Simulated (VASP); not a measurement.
Output of a VASP run:

OSZICAR:
```
       N       E                     dE             d eps       ncg     rms          rms(c)
DAV:   1     0.215677026368E+03    0.21568E+03   -0.17229E+04   384   0.570E+02
DAV:   2    -0.526898410412E+02   -0.26837E+03   -0.25546E+03   488   0.178E+02
DAV:   3    -0.713028664654E+02   -0.18613E+02   -0.18241E+02   456   0.466E+01
DAV:   4    -0.717624024963E+02   -0.45954E+00   -0.45446E+00   496   0.670E+00
DAV:   5    -0.717708356183E+02   -0.84331E-02   -0.84524E-02   456   0.835E-01    0.901E+01
DAV:   6    -0.893733636701E+02   -0.17603E+02   -0.49680E+02   464   0.908E+01    0.558E+01
DAV:   7    -0.524639962041E+02    0.36909E+02   -0.26448E+02   440   0.885E+01    0.399E+01
DAV:   8    -0.519726802555E+02    0.49132E+00   -0.28394E+01   440   0.197E+01    0.736E+00
DAV:   9    -0.514817831775E+02    0.49090E+00   -0.24940E+00   504   0.623E+00    0.267E+00
DAV:  10    -0.514807593563E+02    0.10238E-02   -0.26616E-01   424   0.159E+00    0.122E+00
DAV:  11    -0.514786819359E+02    0.20774E-02   -0.32949E-02   504   0.732E-01    0.462E-01
DAV:  12    -0.514785606323E+02    0.12130E-03   -0.10444E-03   248   0.142E-01
   1 F= -.51478561E+02 E0= -.51563572E+02  d E =0.255034E+00
```

### OUTCAR
```
------------------------ aborting loop because EDIFF is reached ----------------------------------------
  FORCE on cell =-STRESS in cart. coord.  units (eV):
  Direction    XX          YY          ZZ          XY          YZ          ZX
  --------------------------------------------------------------------------------------
  Total     -179.6998726   -179.6998726   -179.6998726      0.0000000      0.0000000      0.0000000
  in kB    -1773.5717793  -1773.5717793  -1773.5717793      0.0000000      0.0000000      0.0000000
  external PRESSURE =   -1773.5717793 kB  Pullay stress =       0.0000000 kB
  volume of cell :      162.33
      direct lattice vectors                 reciprocal lattice vectors
     5.455106000  0.000000000  0.000000000     0.183314495  0.000000000  0.000000000
     0.000000000  5.455106000  0.000000000     0.000000000  0.183314495  0.000000000
     0.000000000  0.000000000  5.455106000     0.000000000  0.000000000  0.183314495
  FREE ENERGIE OF THE ION-ELECTRON SYSTEM (eV)
  ---------------------------------------------------
  free  energy   TOTEN  =       -51.4785606323 eV

  energy  without entropy=      -51.7335942040  energy(sigma->0) =      -51.56357182
```
(Selected blocks of OUTCAR.)

POSCAR:
```
FeS2
1
    5.4551060000     0.0000000000     0.0000000000
    0.0000000000     5.4551060000     0.0000000000
    0.0000000000     0.0000000000     5.4551060000
Fe S
4 8
Direct
  0.0000000000   0.5000000000   0.5000000000
  0.5000000000   0.5000000000   0.0000000000
  0.5000000000   0.0000000000   0.5000000000
  0.0000000000   0.0000000000   0.0000000000
  0.3853800000   0.1146200000   0.8853800000
  0.6146200000   0.8853800000   0.1146200000
  0.1146200000   0.8853800000   0.3853800000
  0.8853800000   0.1146200000   0.6146200000
  0.8853800000   0.3853800000   0.1146200000
  0.1146200000   0.6146200000   0.8853800000
  0.6146200000   0.6146200000   0.6146200000
  0.3853800000   0.3853800000   0.3853800000
```

Task: Reconstruct the remaining input files.

Result: One answer among several that fit: the input of the run itself, revPBE GGA, plane waves, VASP's PBE PAW potentials (set 64).

### INCAR
```
ALGO=Normal
EDIFF=1E-03
ENCUT=150
GGA=RE
ISIF=2
ISMEAR=1
LASPH=.TRUE.
LCHARG=.FALSE.
LMAXMIX=4
LREAL=.FALSE.
LWAVE=.FALSE.
NELM=100
PREC=Accurate
SIGMA=0.5
SYSTEM=FeS2
```

KPOINTS:
```
Automatic mesh
0
Gamma
2 2 2
0 0 0
```

POTCAR, in this order: Fe S (PBE.64 set). Program: vasp_std.

At this cut-off the stress carries a Pulay error, which pulls relaxed volumes low.

The structure comes from a computed database's FeS2 entry; how it stands against other phases isn't given here. The cell was not relaxed at this level. The k-mesh is coarse (spacing up to 0.58 per Å, 2π included), so the numbers may not be converged in it. The run is one of a series of settings (EDIFF = 1E-03, ENCUT = 150, ISMEAR = 1, SIGMA = 0.5, KPOINTS 2×2×2 Γ-centred mesh against the base run), some of them coarse on purpose. The run is not spin-polarised, so no magnetic state was tried.
